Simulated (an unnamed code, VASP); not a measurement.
# Cross-check of BP between VASP and the unnamed code

Wanted: the spread between two codes on one cell, functional and k mesh. The cell is generated by rule, not measured, and may not be a known phase. Of the first pair: The structure shown is the start of the unnamed-code relaxation below; VASP solves that cell, so the two are compared at the walk's first step.

Main program and level: unnamed code; plane waves, with VASP 6.6.1 beside it; r2SCAN.

## 1. The starting structure

The structure is trigonal, space group R3m (No. 160). The conventional cell has a = 3.164 Å, b = 3.164 Å, c = 7.972 Å, α = 90.00°, β = 90.00°, γ = 120.00°. B has 4 P at 1.94 to 1.99 Å nearest. P has 4 B at 1.94 to 1.99 Å nearest. Farther neighbours are not listed.

## 2. The unnamed code: relaxation, r2SCAN

The unnamed code runs on its default PAW (the set named soft_2) files.

The two programs are compared at the cell with which this relaxation starts, whose forces are those of its first step.

input.yaml

```yaml
crystal:
  lattice:
    - [3.164, 0.0, 0.0]
    - [-1.582, 2.7401043776, 0.0]
    - [0.0, 0.0, 7.9722831142]
  atoms:
    - { symbol: B, position: [0.0, 0.0, 0.0] }
    - { symbol: P, position: [0.0, 0.0, 0.25] }
    - { symbol: B, position: [0.3333333333, 0.6666666667, 0.3333333333] }
    - { symbol: P, position: [0.3333333333, 0.6666666667, 0.5833333333] }
    - { symbol: B, position: [0.6666666667, 0.3333333333, 0.6666666667] }
    - { symbol: P, position: [0.6666666667, 0.3333333333, 0.9166666667] }
kpoints:
  mp_grid: { grid: [8, 8, 4] }
scf:
  occupations: { method: fixed }
  max_iter: 120
hamiltonian:
  xc: r2scan
output: {}
relax:
  f_tol: 0.01
  max_steps: 40
  cell: { fix: [a, b, angles] }
```

On the command line:

```sh
$ dft run input.yaml --threads 4 --pin off --max-ram 10240MiB --backend cpu --events-out ev --progress --plain --runs-dir out
```

Numbers of over 12 decimals in the logs are rounded to 6 here.

What it wrote:

```text
Engine: dft, x86_64-unknown-linux-gnu
Pseudopotentials: kind: paw
Pseudopotential: B, paw, valence charge 3, recommended cutoff 500 eV (meta_gga), B.paw
Pseudopotential: P, paw, valence charge 5, recommended cutoff 500 eV (meta_gga), P.paw
Functional definition: r2SCAN
  parameter k0 = 0.174
  parameter k1 = 0.065
  parameter a1 = 4.9479
  exchange = r2scan_x(k0 = k0, k1 = k1, a1 = a1)
  correlation = r2scan_c
Crystal: 6 atoms, lattice volume = 69.117 Å³
Basis set: ecut = 500 eV, 1757 PW (Γ), exchange–correlation on 96×96×240 points (64 copies of the dense FFT grid, shifted against one another)
Bands: 18, of which v1, the nominal top of the filled ones, is band 12 counted from 1 (11 counted from 0)
Symmetry: 18 space group operations
Space group: R3m (ITA 160), of the structure as read, at distance tolerance 4.1e-5 Å
k-points: 35 of 256 (time reversal used)
Non-local potential: B, projectors of the file, l = 0: 2, l = 1: 2, l = 2: 1
Non-local potential: P, projectors of the file, l = 0: 2, l = 1: 2, l = 2: 2
PAW form: soft (Blöchl's): semilocal exchange-correlation on the pseudo side does not see the compensation charge
PAW frozen core: B, regenerated for the run's functional (the file was generated under x = pbe(κ = 0.804, μ = 0.219515), c = pbe(β = 0.066725))
PAW frozen core: P, regenerated for the run's functional (the file was generated under x = pbe(κ = 0.804, μ = 0.219515), c = pbe(β = 0.066725))
PAW one-centre angular grid: B, 302 points (default); XC on 160 Gauss nodes
PAW one-centre angular grid: P, 302 points (default); XC on 160 Gauss nodes
Initial density: superposition of atomic densities (neutral atoms: chi_scale 0, normalization atom), corrected by the library's trained network
Initial wavefunctions: pseudopotential atomic-orbital guess
Functional: x = r2scan, c = r2scan; τ floored in thin density (d = 2e-4 eV/Å³)
SCF iter   1: F=—  HF=-2749.891610 eV  |F-HF|=—  |Δ(HF+E_count)|=         —  Δρ=4.37e-3  dr2=6.45e-3  dr2_τ=4.11e-1  ethr=1.77e-3  ⟨swp⟩=5.1  Hψ=3285  notcnv=0  defer=97
preconditioner: auto → none  [insulator: Δε(μ)=1.326 eV  Ē_g=11.530 eV  n_scr=4 (ndim 8)  ℏωp=21.9 eV  f_vac=0.000  ε∞_Penn≈4.6]
SCF iter   2: F=—  HF=-2750.001852 eV  |F-HF|=—  |Δ(HF+E_count)|=   1.10e-1  Δρ=2.95e-3  dr2=2.74e-3  dr2_τ=1.02e-4  ethr=2.69e-5  ⟨swp⟩=3.0  Hψ=1480  notcnv=0  defer=135
SCF iter   3: F=—  HF=-2750.002133 eV  |F-HF|=—  |Δ(HF+E_count)|=   2.81e-4  Δρ=9.77e-4  dr2=4.23e-4  dr2_τ=3.05e-5  ethr=1.14e-5  ⟨swp⟩=3.0  Hψ=1073  notcnv=0  defer=135
SCF iter   4: F=—  HF=-2750.002154 eV  |F-HF|=—  |Δ(HF+E_count)|=   2.07e-5  Δρ=2.51e-4  dr2=2.07e-5  dr2_τ=9.12e-7  ethr=1.76e-6  ⟨swp⟩=3.0  Hψ=1049  notcnv=0  defer=130
SCF iter   5: F=—  HF=-2750.002158 eV  |F-HF|=—  |Δ(HF+E_count)|=   4.40e-6  Δρ=3.29e-5  dr2=2.19e-7  dr2_τ=3.74e-8  ethr=8.64e-8  ⟨swp⟩=2.0  Hψ=990  notcnv=0  defer=126
SCF iter   6: F=-2750.002159 eV  HF=-2750.002159 eV  |F-HF|=1.90e-8  |Δ(HF+E_count)|=   5.20e-7  Δρ=9.49e-6  dr2=2.70e-8  dr2_τ=1.27e-9  ethr=4.17e-10  ⟨swp⟩=5.0  Hψ=2185  notcnv=0
SCF 1 converged in 6 iterations: F = -2750.002159 eV  dr2 = 2.70e-8
  greatest PAW one-centre occupation: 0.774 electrons in one spin orbital (limit 2), on the P atom at site 5 (counted from 0), in its partial waves of l = 0
relax step   1: F+E_penalty+E_count = -2750.00215881 eV  Δ(F+E_penalty+E_count) = +0.000e0 eV  max|allowed force component| = 2.100e-1 eV/Å  Δτ_max = 0.0000 Å  P = +2.460 GPa  Ω = 69.117 Å³  fix = [a, b, alpha, beta, gamma]  reactions: a +6.555, b +6.555 GPa  (6 SCF iters, dr2 threshold 1.00e-7 eV, accepted)
[...]
relax step   2: F+E_penalty+E_count = -2750.01590001 eV  Δ(F+E_penalty+E_count) = -1.374e-2 eV  max|allowed force component| = 1.982e-1 eV/Å  Δτ_max = 0.0011 Å  P = +4.043 GPa  Ω = 68.482 Å³  energy of the carried Pulay correction = +8.214e-5 eV  fix = [a, b, alpha, beta, gamma]  reactions: a +6.953, b +6.953 GPa  (4 SCF iters, dr2 threshold 6.00e-7 eV, accepted)
[...]
relax step   3: F+E_penalty+E_count = -2750.01956083 eV  Δ(F+E_penalty+E_count) = -3.661e-3 eV  max|allowed force component| = 4.940e-2 eV/Å  Δτ_max = 0.0032 Å  P = +4.585 GPa  Ω = 68.259 Å³  energy of the carried Pulay correction = +1.113e-4 eV  fix = [a, b, alpha, beta, gamma]  reactions: a +6.856, b +6.856 GPa  (4 SCF iters, dr2 threshold 6.00e-7 eV, accepted)
[...]
relax step   4: F+E_penalty+E_count = -2750.01975373 eV  Δ(F+E_penalty+E_count) = -1.929e-4 eV  max|allowed force component| = 2.170e-5 eV/Å  Δτ_max = 0.0013 Å  P = +4.503 GPa  Ω = 68.284 Å³  energy of the carried Pulay correction = +1.079e-4 eV  fix = [a, b, alpha, beta, gamma]  reactions: a +6.755, b +6.755 GPa  (4 SCF iters, dr2 threshold 1.53e-7 eV, accepted)
[...]
relax step   5: F+E_penalty+E_count = -2750.01965276 eV  Δ(F+E_penalty+E_count) = +1.010e-4 eV  max|allowed force component| = 3.034e-5 eV/Å  Δτ_max = 0.0000 Å  P = +4.502 GPa  Ω = 68.284 Å³  fix = [a, b, alpha, beta, gamma]  reactions: a +6.755, b +6.755 GPa  stress off target by 2.91e-3 GPa on what of the cell is left free  SCF on the basis re-selected at this cell (its energy is not comparable with the rows above)  (4 SCF iters)
basis re-selected at this cell: Δ(F+E_penalty+E_count) = +1.010e-4 eV, ΔP = -0.001 GPa vs the last step (what re-selecting the basis moved, of the pressure what is left beyond the Pulay correction that the steps carried, after the strain that the cell walked since its last selection, with what the two solves' SCF thresholds leave and, on support functions, any second-order correction that the steps lacked; it is no m [...]
SCF converged after 4 iterations
Free energy (F): -2750.019653 eV
Harris-Foulkes:  -2750.019653 eV  (|F-HF|=1.64e-11)
Internal energy: -2750.019653 eV  (E = F + TS)
E sigma→0 (E₀):  -2750.019653 eV
Fermi energy:    9.647789 eV
--- Per-component energies (eV) ---
  E_band       = 63.405200
  E_kinetic    = 368.397587
  E_local      = -195.080471  (includes V_loc(G=0)·N_el)
  E_nonlocal   = 133.010045
  E_hartree    = 50.243384
  E_xc         = -274.604438
  E_vxc        = -326.258671  (∫ρ·V_xc dr)
  E_paw        = -1967.716111  (= ΣΔE_a)
  E_vpaw       = -32.028799  (= ΣTr[D̂ρ^β])
  E_aug_tail   = -0.000003  (compensation charges beyond the density's cutoff)
  E_vtau       = 14.878741  (kinetic-family band-sum trace: ∫τ·v_τ [+ j·A + Jᵃ·Aᵃ] dr)
  E_ewald      = -863.941792
  E_core_change = -0.327853  (= ΣΔE_core)
  E_smearing   = -0.000000  (= −TS)
  E_closure    = 0.000000  (closes the sum)
  Σ components = -2750.019653   (vs F -2750.019653, Δ=0.00e0)
--- Forces (eV/Å), atoms counted from 1 ---
  atom   1  B     -0.00000000     0.00000000    -0.00002968
  atom   2  P      0.00000000    -0.00000000     0.00003100
  atom   3  B     -0.00000000     0.00000000    -0.00002968
  atom   4  P      0.00000000    -0.00000000     0.00003100
  atom   5  B     -0.00000000     0.00000000    -0.00002968
  atom   6  P      0.00000000    -0.00000000     0.00003100
  max |Σ_I F_I| component: 3.97e-6 eV/Å
--- Stress (GPa, compression-positive) ---
        6.755166      -0.000000      -0.000000
       -0.000000       6.755166       0.000000
       -0.000000       0.000000      -0.002913
  P = ⅓ Tr σ = 4.5025 GPa (45.025 kbar)
--- Relaxed structure (4 steps of the walk, 4 accepted, 1 SCFs on fresh bases) ---
  F+E_penalty+E_count = -2750.01965276 eV   max|allowed force component| = 3.034e-5 eV/Å   (the final SCF, on the basis selected at the relaxed cell)
  cell:  # Å, volume = 68.2844 Å³
    - [3.164000, 0, 0]
    - [-1.582000, 2.740104, 0]
    - [0, 0, 7.876226]
  atoms:
    - { symbol: B, position: [0, 0, 0.000438622] }
    - { symbol: P, position: [0, 0, 0.249561] }
    - { symbol: B, position: [0.333333, 0.666667, 0.333772] }
    - { symbol: P, position: [0.333333, 0.666667, 0.582895] }
    - { symbol: B, position: [0.666667, 0.333333, 0.667105] }
    - { symbol: P, position: [0.666667, 0.333333, 0.916228] }
```

The job ended after 8.3 s (4 threads of Intel Xeon Platinum 8259CL at 2.50GHz (Skylake/Cascade Lake), shared host; peak memory 0.54 GiB).

The column dr2 measures how far the density is from self-consistency, as an energy; F and HF (Harris–Foulkes) agree once it is small.

## 3. VASP: single point, r2SCAN, start cell, pair 1

The same cell, functional and mesh now go to VASP, with its own data sets.

Lines of VASP's logs that name or quote its potential files are left out.

INCAR

```
SYSTEM = BP
PREC = Accurate
ENCUT = 460
EDIFF = 1E-06
NELM = 120
ISMEAR = 0
SIGMA = 0.01
LREAL = .FALSE.
ALGO = Normal
METAGGA = R2SCAN
LASPH = .TRUE.
NBANDS = 18
LORBIT = 11
LWAVE = .FALSE.
LCHARG = .FALSE.
ISIF = 2
GGA_COMPAT = .FALSE.
EFERMI = MIDGAP
LMIXTAU = .TRUE.
KPAR = 2
```

POSCAR

```
BP
1.0
    3.1640000000      0.0000000000      0.0000000000
   -1.5820000000      2.7401040000      0.0000000000
    0.0000000000      0.0000000000      7.9722830000
B P
3 3
Direct
    1.0000000000      1.0000000000      1.0000000000
    0.3333333333      0.6666666667      0.3333333333
    0.6666666667      0.3333333333      0.6666666667
    1.0000000000      1.0000000000      0.2499999896
    0.3333333333      0.6666666667      0.5833333229
    0.6666666667      0.3333333333      0.9166666562
```

KPOINTS

```
Automatic mesh
0
Gamma
8 8 4
0 0 0
```

PAW data sets: B and P (PBE family, release 64).

On the command line:

```sh
$ mpirun -np 2 vasp_std
```

What it wrote:

```text
[banner, memory and clock lines left out]
running    2 mpi-ranks, on    1 nodes
 distrk:  each k-point on    1 cores,    2 groups
 distr:  one band on    1 cores,    1 groups

 POSCAR found type information on POSCAR B P
 POSCAR found :  2 types and       6 ions
|                                                                             |
|               ----> ADVICE to this user running VASP <----                  |
|                                                                             |
|     You enforced a specific xc type in the INCAR file but a different       |
|     [... a line on the potential file left out ...]
|     I HOPE YOU KNOW WHAT YOU ARE DOING!                                     |
|                                                                             |

 LDA part: xc-table for (None), standard interpolation
 POSCAR, INCAR and KPOINTS ok, starting setup
 FFT: planning ... GRIDC
 FFT: planning ... GRID_SOFT
 FFT: planning ... GRID
 WAVECAR not read
 entering main loop
       N       E                     dE             d eps       ncg     rms          rms(c)
DAV:   1     0.420597621535E+02    0.42060E+02   -0.10702E+04  1260   0.112E+03
DAV:   2    -0.539947409035E+02   -0.96055E+02   -0.92317E+02  1682   0.186E+02
DAV:   3    -0.575111747997E+02   -0.35164E+01   -0.35019E+01  1678   0.366E+01
DAV:   4    -0.575380104712E+02   -0.26836E-01   -0.26812E-01  1774   0.352E+00
DAV:   5    -0.575383153507E+02   -0.30488E-03   -0.30478E-03  1718   0.346E-01    0.140E+01
DAV:   6    -0.542583705532E+02    0.32799E+01   -0.32892E+00  1516   0.104E+01    0.844E+00
DAV:   7    -0.510443038560E+02    0.32141E+01   -0.60258E-01  1606   0.534E+00    0.174E+00
DAV:   8    -0.514344258593E+02   -0.39012E+00   -0.11023E+00  1364   0.709E+00    0.686E-01
DAV:   9    -0.518617011974E+02   -0.42728E+00   -0.17668E-01  1328   0.342E+00    0.362E-01
DAV:  10    -0.518783146465E+02   -0.16613E-01   -0.96493E-03  1658   0.919E-01    0.189E-01
DAV:  11    -0.518735134788E+02    0.48012E-02   -0.16021E-02  1330   0.103E+00    0.749E-02
DAV:  12    -0.518733827295E+02    0.13075E-03   -0.31697E-03  1340   0.546E-01    0.636E-02
DAV:  13    -0.518734001684E+02   -0.17439E-04   -0.21810E-04  1698   0.114E-01    0.416E-02
DAV:  14    -0.518734616504E+02   -0.61482E-04   -0.19574E-05  1528   0.363E-02    0.190E-02
DAV:  15    -0.518734415733E+02    0.20077E-04   -0.20309E-05  1378   0.386E-02    0.933E-03
DAV:  16    -0.518734485299E+02   -0.69566E-05   -0.49418E-07  1042   0.703E-03    0.636E-03
DAV:  17    -0.518734489415E+02   -0.41158E-06   -0.33996E-07   720   0.553E-03
   1 F= -.51873449E+02 E0= -.51873449E+02  d E =0.000000E+00
```

(Continued in part 2 of 2.)

[Lines on the potential files, build, host, timing and source positions are cut from VASP's logs without a mark.]

[Logs are printed without paths, hosts, clocks, repeated set-up lines and the standing remarks that a program may print on its own settings, such as how far it seeks lower states.]

[Hosts, paths, dates, database ids (printed as entryN), source tags and the programs' standing remarks are cut or masked in the printed files.]

[VASP runs that did not converge can be left out without a line of their own.]
